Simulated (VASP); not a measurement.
# AlPd5I2 in VASP: further runs

Runs on AlPd5I2. Level: PBE. Tasks: single point.

Everything below comes from runs of VASP 6.6.1. Logs are shortened: lines on timing, memory, paths and dates and some standing lists are left out, and cuts for length are marked.

### Step 1. Starting point

The cell holds a slab with vacuum, 8 atoms: a = 3.929 Å, b = 9.937 Å, c = 11.508 Å, α = 90.00°, β = 90.00°, γ = 79.11°.

The cell was built by a generator and needn't be a form met in nature.

### Step 2. Single point, PBE

Input file INCAR:

```
PREC = Accurate
ENCUT = 520
EDIFF = 1E-6
ISMEAR = -1
SIGMA = 0.1
LREAL = False
LASPH = True
NELM = 100
ALGO = Fast
ISIF = 2
LWAVE = False
LCHARG = False
GGA = PE
NBANDS = 44
```

Input file KPOINTS:

```
regular mesh
0
Gamma
  4 2 2
```

Input file POSCAR:

```
AlPd5I2
1.0
    3.9286060000      0.0000000000      0.0000000000
    1.8768610000      9.7583020000      0.0000000000
    0.0000000000      0.0000000000     11.5077290000
Pd I Al
5 2 1
Direct
    0.9867724084      0.0315430902      0.1052642967
    0.0558940742      0.9002798848      0.3002234411
    0.5719515018      0.8575269550      0.1263573378
    0.8820518459      0.2378518312      0.2405156569
    0.3968939074      0.1999078323      0.0686138855
    0.1629904584      0.6889746802      0.1639910012
    0.8287730250      0.3665440975      0.0348256376
    0.5082243234      0.0546411661      0.2737953770
```

Potentials or basis: VASP PAW PBE potentials, release 64 (Pd, I, Al).

Run with:

```console
$ cat potpaw_PBE.64/Pd/POTCAR potpaw_PBE.64/I/POTCAR potpaw_PBE.64/Al/POTCAR > POTCAR
$ mpirun -np 1 vasp_std > vasp.out
```

OUTCAR:

```text
PREC = Accurate
   ENCUT = 520
   EDIFF = 1E-6
   ISMEAR = -1
   LREAL = False
   LASPH = True
   NELM = 100
   ISIF = 2
   GGA = PE

 ion  position               nearest neighbor table
   1  0.987  0.032  0.105-   4 2.54   5 2.57   2 2.58   3 2.60   3 2.61   5 2.62   8 2.68   8 2.86
                             7 3.37   6 3.41
   2  0.056  0.900  0.300-   8 2.41   8 2.58   1 2.58   6 2.59   3 2.82   3 2.85   4 3.37
   3  0.572  0.858  0.126-   6 2.57   8 2.57   1 2.60   1 2.61   6 2.63   2 2.82   2 2.85   5 3.41

   4  0.882  0.238  0.241-   1 2.54   8 2.57   7 2.68   8 2.80   5 2.80   5 2.82   2 3.37
   5  0.397  0.200  0.069-   7 2.55   1 2.57   7 2.61   1 2.62   8 2.76   4 2.80   4 2.82   3 3.41

   6  0.163  0.689  0.164-   3 2.57   2 2.59   3 2.63   1 3.41
   7  0.829  0.367  0.035-   5 2.55   5 2.61   4 2.68   1 3.37
   8  0.508  0.055  0.274-   2 2.41   3 2.57   4 2.57   2 2.58   1 2.68   5 2.76   4 2.80   1 2.86

  LATTYP: Found a simple monoclinic cell.
 ALAT       =     3.9286060000
 B/A-ratio  =     2.9292143320
 C/A-ratio  =     2.5294355777
 COS(beta)  =    -0.1888730579

  Lattice vectors:

 A1 = (   3.9286060000,   0.0000000000,   0.0000000000)
 A2 = (   0.0000000000,   0.0000000000,  11.5077290000)
 A3 = (  -1.8768610000,  -9.7583020000,   0.0000000000)

Analysis of symmetry for initial positions (statically):
=====================================================================
 Subroutine PRICEL returns:
 Original cell was already a primitive cell.

 Routine SETGRP: Setting up the symmetry group for a
 simple monoclinic supercell.

 Subroutine GETGRP returns: Found  1 space group operations
 (whereof  1 operations were pure point group operations)
 out of a pool of  4 trial point group operations.

The static configuration has the point symmetry C_1 .

Analysis of symmetry for dynamics (positions and initial velocities):
=====================================================================
 Subroutine PRICEL returns:
 Original cell was already a primitive cell.

 Routine SETGRP: Setting up the symmetry group for a
 simple monoclinic supercell.

 Subroutine GETGRP returns: Found  1 space group operations
 (whereof  1 operations were pure point group operations)
 out of a pool of  4 trial point group operations.

The dynamic configuration has the point symmetry C_1 .

 Subroutine INISYM returns: Found  1 space group operations
 (whereof  1 operations are pure point group operations),
 and found     1 'primitive' translations

----------------------------------------------------------------------------------------

                                     Primitive cell

  volume of cell :     441.1663

  direct lattice vectors                    reciprocal lattice vectors
     3.928606000  0.000000000  0.000000000     0.254543215 -0.048957517  0.000000000
     1.876861000  9.758302000  0.000000000     0.000000000  0.102476845  0.000000000
     0.000000000  0.000000000 11.507729000     0.000000000  0.000000000  0.086898119

  length of vectors
     3.928606000  9.937155787 11.507729000     0.259208577  0.102476845  0.086898119

  position of ions in fractional coordinates (direct lattice)
     0.986772408  0.031543090  0.105264297
     0.055894074  0.900279885  0.300223441
     0.571951502  0.857526955  0.126357338
     0.882051846  0.237851831  0.240515657
     0.396893907  0.199907832  0.068613885
     0.162990458  0.688974680  0.163991001
     0.828773025  0.366544097  0.034825638
     0.508224323  0.054641166  0.273795377

  ion indices of the primitive-cell ions
   primitive index   ion index
                 1           1
                 2           2
                 3           3
                 4           4
                 5           5
                 6           6
                 7           7
                 8           8

----------------------------------------------------------------------------------------

 KPOINTS: regular mesh

Automatic generation of k-mesh.
 Grid dimensions read from file:
 generate k-points for:    4    2    2

 Generating k-lattice:

  Cartesian coordinates                     Fractional coordinates (reciprocal lattice)
     0.063635804 -0.012239379  0.000000000     0.250000000  0.000000000  0.000000000
     0.000000000  0.051238422  0.000000000     0.000000000  0.500000000  0.000000000
     0.000000000  0.000000000  0.043449059     0.000000000  0.000000000  0.500000000

  Length of vectors
     0.064802144  0.051238422  0.043449059

  Shift w.r.t. Gamma in fractional coordinates (k-lattice)
     0.000000000  0.000000000  0.000000000

 Subroutine IBZKPT returns following result:
 ===========================================

 Found     12 irreducible k-points:

 Following reciprocal coordinates:
            Coordinates               Weight
  0.000000  0.000000  0.000000      1.000000
  0.250000 -0.000000  0.000000      2.000000
  0.500000 -0.000000  0.000000      1.000000
  0.000000  0.500000  0.000000      1.000000
  0.250000  0.500000  0.000000      2.000000
  0.500000  0.500000  0.000000      1.000000
  0.000000  0.000000  0.500000      1.000000
  0.250000 -0.000000  0.500000      2.000000
  0.500000 -0.000000  0.500000      1.000000
  0.000000  0.500000  0.500000      1.000000
  0.250000  0.500000  0.500000      2.000000
  0.500000  0.500000  0.500000      1.000000
   k-points           NKPTS =     12   k-points in BZ     NKDIM =     12   number of bands    NBANDS=     44
   number of dos      NEDOS =    301   number of ions     NIONS =      8
   total plane-waves  NPLWV = 216000
   dimension x,y,z NGX =    30 NGY =   80 NGZ =   90
   dimension x,y,z NGXF=    60 NGYF=  160 NGZF=  180
   ions per type =               5   2   1
   NGX,Y,Z   is equivalent  to a cutoff of  12.70, 13.38, 13.00 a.u.
   NGXF,Y,Z  is equivalent  to a cutoff of  25.39, 26.77, 26.00 a.u.
 SYSTEM =  unknown system
   PREC   = accura    normal or accurate (medium, high low for compatibility)
   ISTART =      0    job   : 0-new  1-cont  2-samecut
   ICHARG =      2    charge: 1-file 2-atom 10-const
   ISPIN  =      1    spin polarized calculation?
   LNONCOLLINEAR =      F non collinear calculations
   LSORBIT =      F    spin-orbit coupling
   LASPH  =      T    aspherical Exc in radial PAW
   ENCUT  =  520.0 eV  38.22 Ry    6.18 a.u.   7.30 18.48 21.40*2*pi/ulx,y,z
   NELM   =    100;   NELMIN=  2; NELMDL= -5     # of ELM steps
   EDIFF  = 0.1E-05   stopping-criterion for ELM
[... 8 lines left out ...]
   TEBEG  =    0.0;   TEEND  =   0.0 temperature during run
   PSTRESS=    0.0 pullay stress
   NELECT =      67.0000    total number of electrons
   NUPDOWN=      -1.0000    fix difference up-down
   EMIN   =  10.00;   EMAX   =-10.00  energy-range for DOS
   EFERMI =   0.00;   METHOD = LEGACY
   ISMEAR =    -1;   SIGMA  =   0.10  broadening in eV -4-tet -1-fermi 0-gaus
   EFERMI_NEDOS =   21; number of points for ismear=-14 and -15
   IALGO  =     68    algorithm
   IMIX   =      4    mixing-type and parameters
     AMIX     =   0.40;   BMIX     =  1.00
     AMIX_MAG =   1.60;   BMIX_MAG =  1.00
  volume/ion in A,a.u.               =      55.15       372.14
  Fermi-wavevector in a.u.,A,eV,Ry     =   0.873438  1.650559 10.379813  0.762895
  Thomas-Fermi vector in A             =   1.992829
   LORBIT       =      0    0 simple, 1 ext, 2 COOP (PROOUT), +10 PAW based schemes
   GGA     = PE    functional components
   LHFCALC =     F    Hartree Fock is set to
   AEXX    =    0.0000 exact exchange contribution
   IVDW    =     0    specifies the selected vdW correction
   LEPSILON=     F    determine dielectric tensor
   LRPA    =     F    only Hartree local field effects (RPA)
 non-spin polarized calculation
 RMM-DIIS sequential band-by-band and
  energy-cutoff  :      520.00
  volume of cell :      441.17
 maximum number of plane-waves:     11911
 NGX is ok and might be reduce to    30
   NGX = 15   NGY = 37   NGZ = 43

 number of electron      67.0000007 magnetization

 Free energy of the ion-electron system (eV)
  ---------------------------------------------------
  ext. energy  EPLUGINS =         0.00000000
  ---------------------------------------------------
  free energy    TOTEN  =       -31.91485863 eV

  energy without entropy =      -31.78789081  energy(sigma->0) =      -31.85137472

 E-fermi :  -0.0736     XC(G=0):  -5.1940

 val. band max:       -0.0825685854   @ k =   0.0000   0.0000   0.0000
 cond. band min:       0.2461430629   @ k =   0.0000   0.5000   0.5000
 fundamental gap:      0.3287116483
 Fermi energy:        -0.0736157844

 k-point     1 :       0.0000    0.0000    0.0000
  band No.  band energies     occupation
      1     -13.8073      2.00000
      2     -13.5874      2.00000
      3      -6.8437      2.00000
      4      -5.8762      2.00000
      5      -5.1612      2.00000
      6      -4.8991      2.00000
[... 36 lines left out ...]
     43       4.8437      0.00000
     44       5.3026      0.00000

 k-point     2 :       0.2500   -0.0000    0.0000
  band No.  band energies     occupation
      1     -13.6249      2.00000
      2     -13.4596      2.00000
      3      -6.5088      2.00000
      4      -5.4673      2.00000
      5      -5.1155      2.00000
      6      -4.9589      2.00000
[... 36 lines left out ...]
     43       5.0324      0.00000
     44       5.2166      0.00000

 k-point     3 :       0.5000   -0.0000    0.0000
  band No.  band energies     occupation
      1     -13.4050      2.00000
      2     -13.3442      2.00000
      3      -6.1403      2.00000
      4      -5.4604      2.00000
      5      -5.3267      2.00000
      6      -4.8670      2.00000
[... 412 lines left out ...]
     43       4.9438      0.00000
     44       5.3072      0.00000

 k-point    12 :       0.5000    0.5000    0.5000
  band No.  band energies     occupation
      1     -13.4040      2.00000
      2     -13.3452      2.00000
      3      -6.1357      2.00000
      4      -5.4627      2.00000
      5      -5.3425      2.00000
      6      -4.8342      2.00000
[... 36 lines left out ...]
     43       5.1829      0.00000
     44       5.2964      0.00000

------------------------ aborting loop because EDIFF is reached ----------------------------------------

  FORCE on cell =-STRESS in cart. coord.  units (eV):
  Direction    XX          YY          ZZ          XY          YZ          ZX
  --------------------------------------------------------------------------------------
  -------------------------------------------------------------------------------------
  Total        6.7041967      6.6328613      3.5833193      0.0498475      0.9638722     -0.3948271
  in kB       24.3475335     24.0884658     13.0134887      0.1810303      3.5004805     -1.4338879
  external PRESSURE =      20.4831627 kB  Pullay stress =       0.0000000 kB

 VOLUME and BASIS-vectors are now :
 -----------------------------------------------------------------------------
  energy-cutoff  :      520.00
  volume of cell :      441.17
      direct lattice vectors                 reciprocal lattice vectors
     3.928606000  0.000000000  0.000000000     0.254543215 -0.048957517  0.000000000
     1.876861000  9.758302000  0.000000000     0.000000000  0.102476845  0.000000000
     0.000000000  0.000000000 11.507729000     0.000000000  0.000000000  0.086898119

 POSITION                                       TOTAL-FORCE (eV/Angst)
 -----------------------------------------------------------------------------------
      3.93584      0.30781      1.21135         0.000717     -0.404850     -0.955965
      1.90929      8.78520      3.45489         0.390474      0.694608      1.183381
      3.85643      8.36801      1.45409         0.230643     -0.171539     -0.070784
      3.91165      2.32103      2.76779         0.117038     -0.363193      1.284643
      1.93444      1.95076      0.78959         0.558428     -0.001380      0.031090
      1.93344      6.72322      1.88716        -0.282563     -1.342000     -0.358194
      3.94388      3.57685      0.40076        -0.322251      0.785865     -0.512173
      2.09917      0.53321      3.15076        -0.692485      0.802489     -0.601999
 -----------------------------------------------------------------------------------
    total drift:                                0.000059     -0.000361      0.000482

  FREE ENERGIE OF THE ION-ELECTRON SYSTEM (eV)
  ---------------------------------------------------
  free  energy   TOTEN  =       -31.9148586288 eV

  energy  without entropy=      -31.7878908087  energy(sigma->0) =      -31.85137472
```

Run time: 4.9 min. Hardware: 1 thread of Intel Xeon Platinum 8488C (Sapphire Rapids), shared host; peak memory 0.62 GiB.

What came out:

```yaml
Free_energy: -31.9149 eV
Largest_force: 1.427 eV/Å
Band_gap_on_the_k_mesh: none (metal or under the smearing width)
```

Forces on the atoms (eV/Å):
```
Pd   0.001 -0.405 -0.956
Pd   0.390  0.695  1.183
Pd   0.231 -0.172 -0.071
Pd   0.117 -0.363  1.285
Pd   0.558 -0.001  0.031
I   -0.283 -1.342 -0.358
I   -0.322  0.786 -0.512
Al  -0.692  0.802 -0.602
```

Levels at points of the mesh, in eV from the Fermi level:
| k point | band 32 | band 33 | band 34 | band 35 | band 36 | band 37 |
| --- | --- | --- | --- | --- | --- | --- |
| (0.00, 0.00, 0.00) | -0.52 | -0.01 | 0.34 | 1.01 | 1.09 | 1.90 |
| (0.50, 0.00, 0.00) | -0.74 | -0.56 | -0.34 | 0.51 | 1.24 | 1.46 |
| (0.00, 0.50, 0.00) | -0.46 | -0.23 | 0.32 | 0.99 | 1.23 | 1.98 |
| (0.50, 0.50, 0.00) | -0.75 | -0.56 | -0.34 | 0.51 | 1.25 | 1.48 |
| (0.00, 0.00, 0.50) | -0.52 | -0.01 | 0.33 | 1.01 | 1.10 | 1.95 |
| (0.50, 0.00, 0.50) | -0.74 | -0.56 | -0.34 | 0.51 | 1.24 | 1.46 |
| (0.00, 0.50, 0.50) | -0.46 | -0.23 | 0.32 | 1.00 | 1.24 | 2.04 |
| (0.50, 0.50, 0.50) | -0.75 | -0.56 | -0.34 | 0.51 | 1.25 | 1.48 |

Caveat: the k mesh is coarse (spacing up to 0.41 Å⁻¹), so the values aren't converged; an odd number of electrons without spin polarisation forces a metal; a magnetic or distorted state may lie lower. The run has no spin-orbit coupling, so splittings on I are missing.

### Step 3. Single point, PBE

Input file INCAR:

```
ALGO     = Fast           # electronic algorithm
EDIFF    = 1E-7           # SCF threshold, eV
ENCUT    = 520            # plane-wave cutoff, eV
GGA      = PE             # functional
ISIF     = 2              # what is computed and relaxed
ISMEAR   = -1             # smearing method
LASPH    = T              # aspherical terms in the spheres
LCHARG   = F              # write CHGCAR
LREAL    = F              # projectors in reciprocal space
LWAVE    = F              # write WAVECAR
NBANDS   = 44             # bands
NELM     = 100            # most SCF steps
PREC     = Accurate       # precision mode
SIGMA    = 0.1            # smearing width, eV
```

Input file KPOINTS:

```
k-points
0
Gamma
  4 2 2
```

Input file POSCAR:

```
AlPd5I2
1.0
    3.9286060000      0.0000000000      0.0000000000
    1.8768610000      9.7583020000      0.0000000000
    0.0000000000      0.0000000000     11.5077290000
Pd I Al
5 2 1
Direct
    0.9845556304      0.0337296386      0.1035399773
    0.0522315977      0.9018945099      0.3027379251
    0.5799772852      0.8591759099      0.1220799517
    0.8817471633      0.2352959562      0.2446655635
    0.3865369692      0.2015906046      0.0692716174
    0.1663515035      0.6903172294      0.1632715717
    0.8289465530      0.3635189811      0.0343041620
    0.5251824008      0.0445021070      0.2744235635
```

Potentials or basis: VASP PAW PBE potentials, release 64 (Pd, I, Al).

Run with:

```console
$ cat potpaw_PBE.64/Pd/POTCAR potpaw_PBE.64/I/POTCAR potpaw_PBE.64/Al/POTCAR > POTCAR
$ mpirun -np 1 vasp_std > vasp.out
```

Run time: 5.3 min. Hardware: 1 thread of Intel Xeon Platinum 8488C (Sapphire Rapids), shared host; peak memory 0.6 GiB.

Results (log left out):

```
Free energy            : -31.7779 eV
Largest force          : 2.069 eV/Å
Band gap on the k mesh : none (metal or under the smearing width)
```

Forces in eV/Å, atoms in the order of the input:
```
Pd   0.075 -0.561 -0.717
Pd   0.998  0.161  0.853
Pd  -0.209 -0.285  0.027
Pd   0.047 -0.446  1.043
Pd   1.135 -0.151  0.155
I   -0.178 -1.222 -0.319
I   -0.615  0.973 -0.437
Al  -1.253  1.531 -0.605
```

Levels at points of the mesh, in eV from the Fermi level:
| k point | band 31 | band 32 | band 33 | band 34 | band 35 | band 36 | band 37 | band 38 |
| --- | --- | --- | --- | --- | --- | --- | --- | --- |
| (0.00, 0.00, 0.00) | -0.76 | -0.55 | -0.01 | 0.30 | 1.03 | 1.09 | 1.87 | 2.73 |
| (0.50, 0.00, 0.00) | -0.93 | -0.78 | -0.57 | -0.38 | 0.49 | 1.14 | 1.50 | 2.91 |
| (0.00, 0.50, 0.00) | -0.79 | -0.47 | -0.21 | 0.28 | 1.00 | 1.25 | 1.94 | 2.77 |
| (0.50, 0.50, 0.00) | -0.90 | -0.79 | -0.59 | -0.37 | 0.48 | 1.15 | 1.53 | 2.90 |
| (0.00, 0.00, 0.50) | -0.76 | -0.55 | -0.01 | 0.29 | 1.03 | 1.10 | 1.92 | 2.74 |
| (0.50, 0.00, 0.50) | -0.93 | -0.78 | -0.57 | -0.38 | 0.49 | 1.14 | 1.50 | 2.91 |
| (0.00, 0.50, 0.50) | -0.79 | -0.47 | -0.21 | 0.28 | 1.01 | 1.25 | 1.99 | 2.73 |
| (0.50, 0.50, 0.50) | -0.90 | -0.79 | -0.59 | -0.37 | 0.47 | 1.15 | 1.52 | 2.90 |

Caveat: the k mesh is coarse (spacing up to 0.41 Å⁻¹), so the values aren't converged; an odd number of electrons without spin polarisation forces a metal; a magnetic or distorted state may lie lower. Spin-orbit coupling is left out, which matters for the levels of I.

### Step 4. Single point, PBE

Input file INCAR:

```
SYSTEM = AlPd5I2
PREC = Accurate
ENCUT = 520
EDIFF = 1E-7
ISMEAR = -1
SIGMA = 0.1
LREAL = .FALSE.
LASPH = .TRUE.
NELM = 100
ALGO = Fast
ISIF = 2
LWAVE = .FALSE.
LCHARG = .TRUE.
GGA = PE
LELF = .TRUE.
LVHAR = .TRUE.
NBANDS = 44
```

Input file KPOINTS:

```
Automatic mesh
0
G
  4 2 2
  0 0 0
```

Input file POSCAR:

```
AlPd5I2
1.0
    3.9286060000      0.0000000000      0.0000000000
    1.8768610000      9.7583020000      0.0000000000
    0.0000000000      0.0000000000     11.5077290000
Pd I Al
5 2 1
Direct
    0.9826730152      0.0355310791      0.1016849632
    0.0497719384      0.9034716286      0.3053764127
    0.5872838723      0.8605943944      0.1181169630
    0.8815956861      0.2327438729      0.2488875955
    0.3780980949      0.2030904557      0.0699346500
    0.1695209909      0.6911389912      0.1625104310
    0.8284235350      0.3610492891      0.0336884888
    0.5349268561      0.0374823407      0.2741720803
```

Run with:

```console
$ cat potpaw_PBE.64/Pd/POTCAR potpaw_PBE.64/I/POTCAR potpaw_PBE.64/Al/POTCAR > POTCAR
$ mpirun -np 1 vasp_std > vasp.out
```

Run time: 5.5 min. Hardware: 1 thread of Intel Xeon Platinum 8488C (Sapphire Rapids), shared host; peak memory 0.6 GiB.

The run converged. Its results:

| Quantity | Value |
| --- | --- |
| Free energy | -31.5990 eV |
| Largest force | 2.806 eV/Å |
| Band gap on the k mesh | none (metal or under the smearing width) |

Forces on the atoms (eV/Å):
```
Pd   0.119 -0.642 -0.475
Pd   1.514 -0.330  0.599
Pd  -0.550 -0.410  0.108
Pd   0.004 -0.550  0.797
Pd   1.640 -0.282  0.266
I   -0.093 -1.064 -0.261
I   -0.890  1.172 -0.401
Al  -1.743  2.106 -0.634
```

Levels at points of the mesh, in eV from the Fermi level:
| k point | band 32 | band 33 | band 34 | band 35 | band 36 | band 37 |
| --- | --- | --- | --- | --- | --- | --- |
| (0.00, 0.00, 0.00) | -0.57 | -0.01 | 0.26 | 1.06 | 1.10 | 1.85 |
| (0.50, 0.00, 0.00) | -0.79 | -0.59 | -0.41 | 0.47 | 1.05 | 1.53 |
| (0.00, 0.50, 0.00) | -0.47 | -0.20 | 0.25 | 1.01 | 1.26 | 1.91 |
| (0.50, 0.50, 0.00) | -0.80 | -0.62 | -0.40 | 0.45 | 1.07 | 1.56 |
| (0.00, 0.00, 0.50) | -0.57 | -0.01 | 0.25 | 1.06 | 1.10 | 1.90 |
| (0.50, 0.00, 0.50) | -0.79 | -0.59 | -0.41 | 0.47 | 1.05 | 1.53 |
| (0.00, 0.50, 0.50) | -0.47 | -0.20 | 0.24 | 1.02 | 1.26 | 1.97 |
| (0.50, 0.50, 0.50) | -0.80 | -0.62 | -0.40 | 0.45 | 1.07 | 1.56 |

Caveat: the k mesh is coarse (spacing up to 0.41 Å⁻¹), so the values aren't converged; an odd number of electrons without spin polarisation forces a metal; a magnetic or distorted state may lie lower.
